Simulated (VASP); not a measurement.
OSZICAR of a VASP run on CsCl (space group Fm-3m):

### OSZICAR
```
       N       E                     dE             d eps       ncg     rms          rms(c)
DAV:   1     0.720262255227E+02    0.72026E+02   -0.47983E+03  2088   0.305E+02
DAV:   2    -0.295851874204E+01   -0.74985E+02   -0.69717E+02  2688   0.828E+01
DAV:   3    -0.704443031079E+01   -0.40859E+01   -0.40455E+01  2544   0.191E+01
DAV:   4    -0.706899055129E+01   -0.24560E-01   -0.24556E-01  2452   0.160E+00
DAV:   5    -0.706918146732E+01   -0.19092E-03   -0.19091E-03  2504   0.137E-01    0.245E+00
DAV:   6    -0.664160475361E+01    0.42758E+00   -0.14651E-01  2676   0.162E+00    0.157E+00
DAV:   7    -0.661252207973E+01    0.29083E-01   -0.77708E-02  2596   0.863E-01    0.127E+00
DAV:   8    -0.663078954413E+01   -0.18267E-01   -0.24029E-02  2284   0.485E-01    0.636E-01
DAV:   9    -0.662862967010E+01    0.21599E-02   -0.13278E-03  2464   0.118E-01    0.284E-01
DAV:  10    -0.662939989787E+01   -0.77023E-03   -0.10306E-03  2284   0.102E-01    0.931E-02
DAV:  11    -0.662937471126E+01    0.25187E-04   -0.40137E-05  2476   0.207E-02    0.218E-02
DAV:  12    -0.662938683253E+01   -0.12121E-04   -0.12744E-05  2300   0.119E-02    0.712E-03
DAV:  13    -0.662938833315E+01   -0.15006E-05   -0.82464E-07  2476   0.317E-03    0.231E-03
DAV:  14    -0.662938842987E+01   -0.96712E-07   -0.16776E-07  2300   0.136E-03
   1 F= -.69616156E+01 E0= -.69616156E+01  d E =-.113709E-24
 imaginary and real dielectric function
```

Question: Which electronic solver shows in the log?

Answer: It is blocked Davidson (ALGO = Normal, or the opening steps of other solvers). The INCAR had ALGO = Normal.

Question: Can the final energy be trusted as converged?

Answer: The calculation finished and met its thresholds. It stopped with EDIFF = 1E-7, NELM = 100 (PBE GGA with D3 dispersion (Becke-Johnson damping), plane waves, VASP's PBE PAW potentials (set 64)).

The structure comes from a measured CsCl entry (Fm-3m) of the Crystallography Open Database, whose conditions weren't checked. It was relaxed first.
